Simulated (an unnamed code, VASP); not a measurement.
**GeSe2: VASP beside the unnamed code**

Aim: how closely do two programs agree when they are given the same cell, functional and k mesh? The cell is taken from a series of runs on this material, whose earlier steps may have relaxed, scaled, displaced or heated it; both programs get it as it stands.

Main program and level: unnamed code; plane waves, with VASP 6.6.1 beside it; PBE.

### 1. Set-up

The cell holds 3 atoms: 1 Ge and 2 Se. Its edges and angles: a = 3.711 Å, b = 3.711 Å, c = 30.460 Å, α = 90.0°, β = 90.0°, γ = 120.0°. Vacuum lies along c.

As a file:

```xyz
3
Lattice="3.7108 0.0000 0.0000 -1.8554 3.2137 0.0000 0.0000 0.0000 30.4600" Properties=species:S:1:pos:R:3
Ge    0.0000    2.1425   10.0000
Se    1.8554    1.0712   11.6592
Se    1.8554    1.0712    8.3408
```

### 2. VASP: zone-centre phonons, PBE

Second derivatives magnify differences that forces hide, and they need a tight electronic threshold.

Lines of VASP's logs that name or quote its potential files are left out.

INCAR reads:

```
SYSTEM = GeSe2
PREC = Accurate
ENCUT = 500
EDIFF = 1E-08
NELM = 120
ISMEAR = 1
SIGMA = 0.2
LREAL = .FALSE.
ALGO = Normal
GGA = PE
NBANDS = 19
LORBIT = 11
LWAVE = .FALSE.
LCHARG = .FALSE.
ISIF = 2
IBRION = 8
LASPH = .TRUE.
GGA_COMPAT = .FALSE.
NELMDL = -8
KPAR = 2
```

POSCAR reads:

```
GeSe2
1.0
    3.7108395442      0.0000000000      0.0000000000
   -1.8554197721      3.2136813146      0.0000000000
    0.0000000000      0.0000000000     30.4600000000
Ge Se
1 2
Direct
    0.3333333333      0.6666666667      0.3282994091
    0.6666666666      0.3333333334      0.3827713749
    0.6666666666      0.3333333334      0.2738274433
```

KPOINTS reads:

```
Automatic mesh
0
Gamma
15 15 1
0 0 0
```

PAW data sets: Ge_d and Se (PBE family, release 64).

Command:

```sh
mpirun -np 2 vasp_std
```

Numbers of over 12 decimals in the logs are rounded to 6 here.

The program printed:

```text
[banner, memory and clock lines left out]
running    2 mpi-ranks, on    1 nodes
 distrk:  each k-point on    1 cores,    2 groups
 distr:  one band on    1 cores,    1 groups

 POSCAR found type information on POSCAR GeSe
 POSCAR found :  2 types and       3 ions
 LDA part: xc-table for (Slater+PW92), standard interpolation
 POSCAR, INCAR and KPOINTS ok, starting setup
 FFT: planning ... GRIDC
 FFT: planning ... GRID_SOFT
 FFT: planning ... GRID
 WAVECAR not read
 entering main loop
       N       E                     dE             d eps       ncg     rms          rms(c)
DAV:   1     0.175998594707E+03    0.17600E+03   -0.10587E+04  1178   0.115E+03
DAV:   2     0.134290103896E+02   -0.16257E+03   -0.15831E+03  1390   0.223E+02
DAV:   3    -0.102034659576E+02   -0.23632E+02   -0.23480E+02  1363   0.102E+02
DAV:   4    -0.110440071150E+02   -0.84054E+00   -0.83530E+00  1369   0.244E+01
DAV:   5    -0.110786712355E+02   -0.34664E-01   -0.34659E-01  1527   0.475E+00
DAV:   6    -0.110789814150E+02   -0.31018E-03   -0.31018E-03  1423   0.408E-01
DAV:   7    -0.110790043273E+02   -0.22912E-04   -0.22912E-04  1577   0.107E-01
DAV:   8    -0.110790046715E+02   -0.34417E-06   -0.34402E-06  1440   0.106E-02    0.388E+00
DAV:   9    -0.109069233187E+02    0.17208E+00   -0.45564E-01  1439   0.649E+00    0.242E+00
DAV:  10    -0.108957232872E+02    0.11200E-01   -0.10900E-01  1092   0.167E+00    0.458E-01
DAV:  11    -0.108958457934E+02   -0.12251E-03   -0.81068E-03  1234   0.750E-01    0.191E-01
DAV:  12    -0.108960559650E+02   -0.21017E-03   -0.92000E-04  1140   0.193E-01    0.598E-02
DAV:  13    -0.108961075773E+02   -0.51612E-04   -0.17062E-04  1325   0.893E-02    0.250E-02
DAV:  14    -0.108961399129E+02   -0.32336E-04   -0.43265E-05  1050   0.483E-02    0.816E-03
[...]
DAV:  20    -0.108961614094E+02   -0.18581E-05   -0.80652E-08   877   0.781E-04    0.111E-04
DAV:  21    -0.108961618456E+02   -0.43624E-06   -0.75903E-09  1143   0.368E-04    0.695E-05
DAV:  22    -0.108961621581E+02   -0.31254E-06   -0.59716E-10  1049   0.212E-04    0.697E-05
DAV:  23    -0.108961622556E+02   -0.97417E-07    0.18358E-09   929   0.105E-04    0.214E-05
DAV:  24    -0.108961624518E+02   -0.19629E-06   -0.15089E-09   952   0.159E-04    0.565E-05
DAV:  25    -0.108961624703E+02   -0.18474E-07    0.20445E-09   915   0.657E-05    0.134E-05
DAV:  26    -0.108961624989E+02   -0.28616E-07    0.19600E-09   774   0.717E-05    0.148E-05
DAV:  27    -0.108961625073E+02   -0.83846E-08    0.20591E-09   730   0.369E-05
   1 F= -.10896163E+02 E0= -.10897338E+02  d E =0.352661E-02
 Linear response reoptimize wavefunctions to high precision
DAV:   1    -0.108961625131E+02   -0.57530E-08    0.20533E-09   987   0.291E-05
DAV:   2    -0.108961625131E+02   -0.34561E-10    0.20994E-09   690   0.139E-05
DAV:   3    -0.108961625131E+02    0.38199E-10    0.21131E-09   684   0.970E-06
 Linear response DOF=           4
 Linear response progress:
  Degree of freedom:   1/  4
       N       E                     dE             d eps       ncg     rms          rms(c)
RMM:   1    -0.184261332194E+00   -0.18426E+00    0.62269E+00  4865   0.522E+01
RMM:   2    -0.190280772335E+00   -0.60194E-02   -0.10773E-02  8034   0.750E-01    0.526E-02
RMM:   3    -0.190198848844E+00    0.81923E-04   -0.69992E-04  8400   0.227E-01    0.323E-02
RMM:   4    -0.189904447311E+00    0.29440E-03   -0.89266E-05  8484   0.961E-02    0.372E-03
RMM:   5    -0.189904854153E+00   -0.40684E-06   -0.12212E-05  9105   0.373E-02    0.190E-03
RMM:   6    -0.189917833434E+00   -0.12979E-04   -0.16383E-06  9291   0.149E-02    0.632E-04
RMM:   7    -0.189922073076E+00   -0.42396E-05   -0.22805E-07  9270   0.557E-03    0.253E-04
RMM:   8    -0.189923038145E+00   -0.96507E-06   -0.15010E-07  9293   0.250E-03    0.475E-05
RMM:   9    -0.189923556371E+00   -0.51823E-06   -0.14677E-07  9583   0.101E-03    0.274E-05
RMM:  10    -0.189923660514E+00   -0.10414E-06   -0.87848E-08  9424   0.487E-04    0.823E-06
RMM:  11    -0.189923778753E+00   -0.11824E-06   -0.97410E-08  9741   0.232E-04    0.486E-06
RMM:  12    -0.189923838599E+00   -0.59846E-07   -0.55349E-08  9978   0.119E-04    0.130E-06
RMM:  13    -0.189923826958E+00    0.11641E-07   -0.38826E-08  9149   0.612E-05    0.177E-06
RMM:  14    -0.189923838761E+00   -0.11803E-07   -0.27037E-08  8486   0.342E-05    0.124E-06
RMM:  15    -0.189923842995E+00   -0.42344E-08   -0.17973E-08  7212   0.203E-05    0.128E-06
 first order change of Fermi-energy  -0.26277E-04
 force on displaced ion       1 direction 1 :  -2.058  -0.000   0.000
 Linear response progress:
  Degree of freedom:   2/  4
       N       E                     dE             d eps       ncg     rms          rms(c)
RMM:   1    -0.207042243566E+00   -0.20704E+00    0.63559E+00  1185   0.545E+01
RMM:   2    -0.212699284231E+00   -0.56570E-02   -0.11939E-02  1834   0.756E-01    0.932E-02
RMM:   3    -0.212385368087E+00    0.31392E-03   -0.10827E-03  1968   0.264E-01    0.782E-02
RMM:   4    -0.212131975725E+00    0.25339E-03   -0.24987E-04  2033   0.113E-01    0.405E-02
RMM:   5    -0.211831717932E+00    0.30026E-03   -0.94735E-05  2055   0.760E-02    0.918E-03
RMM:   6    -0.211841628401E+00   -0.99105E-05   -0.11002E-05  2263   0.254E-02    0.385E-03
RMM:   7    -0.211878602217E+00   -0.36974E-04   -0.11604E-06  2158   0.966E-03    0.104E-03
RMM:   8    -0.211879035165E+00   -0.43295E-06    0.82331E-08  2166   0.455E-03    0.476E-04
RMM:   9    -0.211884319312E+00   -0.52841E-05    0.22247E-08  2172   0.227E-03    0.147E-04
RMM:  10    -0.211884307918E+00    0.11393E-07   -0.95657E-09  2176   0.117E-03    0.695E-05
RMM:  11    -0.211885286100E+00   -0.97818E-06   -0.14405E-07  2187   0.747E-04    0.595E-05
RMM:  12    -0.211884976972E+00    0.30913E-06   -0.19659E-07  2151   0.452E-04    0.158E-05
RMM:  13    -0.211884943041E+00    0.33931E-07   -0.16457E-07  2287   0.261E-04    0.909E-06
RMM:  14    -0.211884941262E+00    0.17789E-08   -0.52750E-10  2226   0.172E-04    0.728E-06
 first order change of Fermi-energy   0.61975E-05
 force on displaced ion       1 direction 3 :   0.000  -0.000  -5.615
 Linear response progress:
  Degree of freedom:   3/  4
       N       E                     dE             d eps       ncg     rms          rms(c)
RMM:   1    -0.761430206639E-01   -0.76143E-01    0.51173E-02  9623   0.126E+00
RMM:   2    -0.761989274909E-01   -0.55907E-04   -0.36252E-03  7538   0.313E-01    0.978E-02
RMM:   3    -0.764019557582E-01   -0.20303E-03   -0.16763E-04  7702   0.714E-02    0.496E-02
RMM:   4    -0.767096584108E-01   -0.30770E-03   -0.58886E-05  8522   0.435E-02    0.747E-03
RMM:   5    -0.767238993447E-01   -0.14241E-04   -0.21150E-06  8599   0.969E-03    0.183E-03
RMM:   6    -0.767257494219E-01   -0.18501E-05   -0.95979E-08  8868   0.238E-03    0.963E-04
RMM:   7    -0.767318383341E-01   -0.60889E-05   -0.57361E-08  8834   0.120E-03    0.199E-04
RMM:   8    -0.767325156891E-01   -0.67736E-06   -0.32004E-08  8815   0.298E-04    0.951E-05
RMM:   9    -0.767329272032E-01   -0.41151E-06    0.45399E-08  8810   0.147E-04    0.388E-05
RMM:  10    -0.767328062948E-01    0.12091E-06    0.52053E-08  8723   0.841E-05    0.116E-05
RMM:  11    -0.767329052564E-01   -0.98962E-07    0.33824E-09  9307   0.251E-05    0.419E-06
RMM:  12    -0.767329372640E-01   -0.32008E-07    0.39050E-09  8657   0.895E-06    0.975E-07
RMM:  13    -0.767329382402E-01   -0.97625E-09    0.65634E-09  7948   0.269E-06    0.324E-07
 first order change of Fermi-energy  -0.12665E-04
 force on displaced ion       2 direction 1 :   1.373   0.002  -0.001
 Linear response progress:
  Degree of freedom:   4/  4
       N       E                     dE             d eps       ncg     rms          rms(c)
RMM:   1    -0.117685523196E+00   -0.11769E+00    0.55618E-02  2144   0.141E+00
RMM:   2    -0.115813320100E+00    0.18722E-02   -0.52660E-03  1923   0.326E-01    0.855E-02
RMM:   3    -0.115785043626E+00    0.28276E-04   -0.16768E-04  2037   0.652E-02    0.511E-02
RMM:   4    -0.115763783592E+00    0.21260E-04   -0.88032E-05  1916   0.345E-02    0.348E-02
RMM:   5    -0.115766588614E+00   -0.28050E-05   -0.16572E-05  2049   0.208E-02    0.735E-03
RMM:   6    -0.115782102508E+00   -0.15514E-04   -0.77312E-07  1937   0.769E-03    0.268E-03
RMM:   7    -0.115783504443E+00   -0.14019E-05   -0.24773E-07  2050   0.301E-03    0.501E-04
RMM:   8    -0.115781282038E+00    0.22224E-05   -0.31361E-08  1945   0.137E-03    0.211E-04
RMM:   9    -0.115780816169E+00    0.46587E-06   -0.14937E-08  2083   0.566E-04    0.956E-05
RMM:  10    -0.115781147078E+00   -0.33091E-06   -0.15633E-08  1990   0.384E-04    0.470E-05
RMM:  11    -0.115781393778E+00   -0.24670E-06   -0.14627E-08  2138   0.235E-04    0.336E-05
RMM:  12    -0.115781560363E+00   -0.16658E-06    0.22248E-08  2141   0.134E-04    0.138E-05
RMM:  13    -0.115781607092E+00   -0.46729E-07    0.37608E-08  2049   0.856E-05    0.763E-06
RMM:  14    -0.115781619899E+00   -0.12806E-07   -0.48553E-08  2151   0.417E-05    0.423E-06
RMM:  15    -0.115781655532E+00   -0.35634E-07   -0.17857E-08  2164   0.378E-05    0.303E-06
RMM:  16    -0.115781662854E+00   -0.73220E-08   -0.32510E-08  2120   0.123E-05    0.162E-06
 first order change of Fermi-energy  -0.48890E+00
 force on displaced ion       2 direction 3 :   0.000  -0.000  -5.912
 Linear response finished
```

OUTCAR, selected parts (step 2):

```text
ion  position               nearest neighbor table
   1  0.333  0.667  0.328-   3 2.71   2 2.71   3 2.71   2 2.71   3 2.71   2 2.71
   2  0.667  0.333  0.383-   1 2.71   1 2.71   1 2.71
   3  0.667  0.333  0.274-   1 2.71   1 2.71   1 2.71

  LATTYP: Found a hexagonal cell.
 ALAT       =     3.7108395442
 C/A-ratio  =     8.2083850938

 Subroutine GETGRP returns: Found 12 space group operations
 (whereof  6 operations were pure point group operations)

The static configuration has the point symmetry C_3v.
 The point group associated with its full space group is D_3h.

 Found     27 irreducible k-points:

   k-points           NKPTS =     27   k-points in BZ     NKDIM =     27   number of bands    NBANDS=     19

   dimension x,y,z NGX =    28 NGY =   28 NGZ =  224
   dimension x,y,z NGXF=    56 NGYF=   56 NGZF=  448

   ENCUT  =  500.0 eV  36.75 Ry    6.06 a.u.   6.77  6.77 55.54*2*pi/ulx,y,z

   NELECT =      26.0000    total number of electrons

 k-points in reciprocal lattice and weights: Automatic mesh
   0.00000000  0.00000000  0.00000000       0.004
   0.06666667 -0.00000000  0.00000000       0.027
   0.13333333  0.00000000  0.00000000       0.027
   0.20000000  0.00000000  0.00000000       0.027
   0.26666667  0.00000000  0.00000000       0.027
   0.33333333  0.00000000  0.00000000       0.027
   0.40000000  0.00000000  0.00000000       0.027
   0.46666667 -0.00000000  0.00000000       0.027
   0.06666667  0.06666667  0.00000000       0.027
[...]
0.33333333  0.26666667  0.00000000       0.053
   0.33333333  0.33333333  0.00000000       0.009

 average (electrostatic) potential at core
       1 -83.5564       2 -61.9468       3 -61.9468

  Total       -2.5513722     -2.5513722      0.0208689      0.0000000      0.0000000      0.0000000
  in kB      -11.2532903    -11.2532903      0.0920462      0.0000000      0.0000000      0.0000000
  external PRESSURE =      -7.4715115 kB  Pullay stress =       0.0000000 kB

  energy-cutoff  :      500.00
  volume of cell :      363.25
      direct lattice vectors                 reciprocal lattice vectors
     3.710839544  0.000000000  0.000000000     0.269480798  0.155584811  0.000000000
    -1.855419772  3.213681315  0.000000000     0.000000000  0.311169622  0.000000000
     0.000000000  0.000000000 30.460000000     0.000000000  0.000000000  0.032829941

 POSITION                                       TOTAL-FORCE (eV/Angst)
 -----------------------------------------------------------------------------------
     -0.00000      2.14245     10.00000        -0.000000     -0.000000      0.000000
      1.85542      1.07123     11.65922         0.000000      0.000000      0.011529
      1.85542      1.07123      8.34078        -0.000000      0.000000     -0.011529
 -----------------------------------------------------------------------------------
    total drift:                                0.000000     -0.000000     -0.000139

 Eigenvectors and eigenvalues of the dynamical matrix
 ----------------------------------------------------

   1 f  =    5.283077 THz    33.194554 2PiTHz  176.224493 cm-1    21.849043 meV
             X         Y         Z           dx          dy          dz
     -0.000000  2.142454 10.000000     0.000000    0.000000   -0.000000
      1.855420  1.071227 11.659216    -0.000000   -0.000000   -0.707107
      1.855420  1.071227  8.340784    -0.000000   -0.000000    0.707107

   2 f  =    5.252036 THz    32.999518 2PiTHz  175.189079 cm-1    21.720668 meV
             X         Y         Z           dx          dy          dz
     -0.000000  2.142454 10.000000     0.000000    0.000000    0.827719
      1.855420  1.071227 11.659216    -0.000000   -0.000000   -0.396788
      1.855420  1.071227  8.340784    -0.000000   -0.000000   -0.396788

   3 f  =    3.195063 THz    20.075171 2PiTHz  106.575818 cm-1    13.213711 meV
             X         Y         Z           dx          dy          dz
     -0.000000  2.142454 10.000000     0.823831   -0.000004   -0.000000
      1.855420  1.071227 11.659216    -0.400814    0.000002    0.000000
      1.855420  1.071227  8.340784    -0.400814    0.000002    0.000000

   4 f  =    3.195063 THz    20.075171 2PiTHz  106.575818 cm-1    13.213711 meV
             X         Y         Z           dx          dy          dz
     -0.000000  2.142454 10.000000     0.000004    0.823831   -0.000000
      1.855420  1.071227 11.659216    -0.000002   -0.400814    0.000000
      1.855420  1.071227  8.340784    -0.000002   -0.400814    0.000000

   5 f/i=    0.000501 THz     0.003147 2PiTHz    0.016707 cm-1     0.002071 meV
             X         Y         Z           dx          dy          dz
     -0.000000  2.142454 10.000000     0.000000    0.000000   -0.561143
      1.855420  1.071227 11.659216     0.000000    0.000000   -0.585286
      1.855420  1.071227  8.340784     0.000000    0.000000   -0.585286

   6 f/i=    0.021723 THz     0.136492 2PiTHz    0.724611 cm-1     0.089840 meV
             X         Y         Z           dx          dy          dz
     -0.000000  2.142454 10.000000     0.043844   -0.565138   -0.000000
      1.855420  1.071227 11.659216     0.045058   -0.580791   -0.000000
      1.855420  1.071227  8.340784     0.045058   -0.580791   -0.000000

   7 f/i=    0.021723 THz     0.136492 2PiTHz    0.724611 cm-1     0.089840 meV
             X         Y         Z           dx          dy          dz
     -0.000000  2.142454 10.000000    -0.565138   -0.043844   -0.000000
      1.855420  1.071227 11.659216    -0.580791   -0.045058   -0.000000
      1.855420  1.071227  8.340784    -0.580791   -0.045058   -0.000000

   8 f/i=    3.432439 THz    21.566651 2PiTHz  114.493845 cm-1    14.195421 meV
             X         Y         Z           dx          dy          dz
     -0.000000  2.142454 10.000000    -0.000000   -0.000000   -0.000000
      1.855420  1.071227 11.659216    -0.000004    0.707107    0.000000
      1.855420  1.071227  8.340784     0.000004   -0.707107   -0.000000

   9 f/i=    3.432439 THz    21.566651 2PiTHz  114.493845 cm-1    14.195421 meV
             X         Y         Z           dx          dy          dz
     -0.000000  2.142454 10.000000    -0.000000    0.000000    0.000000
      1.855420  1.071227 11.659216     0.707107    0.000004   -0.000000
      1.855420  1.071227  8.340784    -0.707107   -0.000004   -0.000000

 ELASTIC MODULI CONTR FROM IONIC RELAXATION (kBar)
 Direction    XX          YY          ZZ          XY          YZ          ZX
 --------------------------------------------------------------------------------
 XX         -11.0364     -9.5726    -47.4776     -0.0000     -0.0000      0.0000
 YY          -9.5726    -11.0364    -47.4776     -0.0000      0.0000     -0.0000
 ZZ         -47.4776    -47.4776   -218.7521     -0.0000     -0.0000     -0.0000
 XY          -0.0000     -0.0000     -0.0000     -0.7319      0.0000      0.0000
 YZ           0.0000     -0.0000     -0.0000      0.0000      0.0000     -0.0000
 ZX           0.0000     -0.0000     -0.0000      0.0000     -0.0000     -0.0000
 --------------------------------------------------------------------------------
```

(Continued in part 2 of 2.)

[Lines on the potential files, build, host, timing and source positions are cut from VASP's logs without a mark.]

[Logs are printed without paths, hosts, clocks, repeated set-up lines and the standing remarks that a program may print on its own settings, such as how far it seeks lower states.]

[Hosts, paths, dates, database ids (printed as entryN), source tags and the programs' standing remarks are cut or masked in the printed files.]

[VASP runs that did not converge can be left out without a line of their own.]
